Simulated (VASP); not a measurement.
Level of theory: PBE GGA, VASP's PBE PAW potentials (set 64) (plane waves; VASP).

Input for VASP

KPOINTS:
```
Automatic mesh
0
Gamma
13 13 13
0 0 0
```

INCAR:
```
ALGO = Normal
EDIFF = 1E-6
EDIFFG = -0.02
ENCUT = 620
GGA = PE
IBRION = 2
ISIF = 3
ISMEAR = 1
LASPH = .TRUE.
LCHARG = .FALSE.
LMAXMIX = 4
LREAL = .FALSE.
LWAVE = .FALSE.
NELM = 100
NSW = 40
PREC = Accurate
PSTRESS = 300
SIGMA = 0.1
SYSTEM = YN
```

**POSCAR**
```
YN
1
    0.0000000000     2.3703505733     2.3703505733
    2.3703505733     0.0000000000     2.3703505733
    2.3703505733     2.3703505733     0.0000000000
Y N
1 1
Direct
  0.0000000000   0.0000000000   0.0000000000
  0.5000000000   0.5000000000   0.5000000000
```

POTCAR, in this order: Y_sv N (PBE.64 set). Program: vasp_std.

Energy and stress use the plane-wave basis of the starting cell.

Q: What does the run give for the energy per atom (σ→0), volume per atom, band gap (on the k-mesh)?

A: 
- energy per atom (σ→0) = -8.954 eV/atom
- band gap (on the k-mesh) = none (metal, semimetal or under 0.01 eV)
- volume per atom = 12.81 Å³/atom

File OSZICAR:
```
...
       N       E                     dE             d eps       ncg     rms          rms(c)
DAV:   1    -0.179086222393E+02    0.48522E-02   -0.20573E-03  2764   0.404E-01    0.127E-01
DAV:   2    -0.179085436684E+02    0.78571E-04   -0.15620E-04  2544   0.124E-01    0.554E-02
DAV:   3    -0.179085273626E+02    0.16306E-04   -0.10979E-04  3088   0.713E-02    0.534E-02
DAV:   4    -0.179085289033E+02   -0.15407E-05   -0.48979E-06  2544   0.186E-02    0.359E-02
DAV:   5    -0.179085335137E+02   -0.46105E-05   -0.42263E-06  3000   0.133E-02    0.414E-03
DAV:   6    -0.179085335170E+02   -0.32908E-08   -0.32602E-07  1112   0.536E-03
   4 F= -.13112904E+02 E0= -.13112901E+02  d E =-.333861E-01
```

The compound is YN in the rock salt structure. This run relaxes it under an external pressure of 30 GPa. Symmetry was kept, so distortions that lower it aren't found.
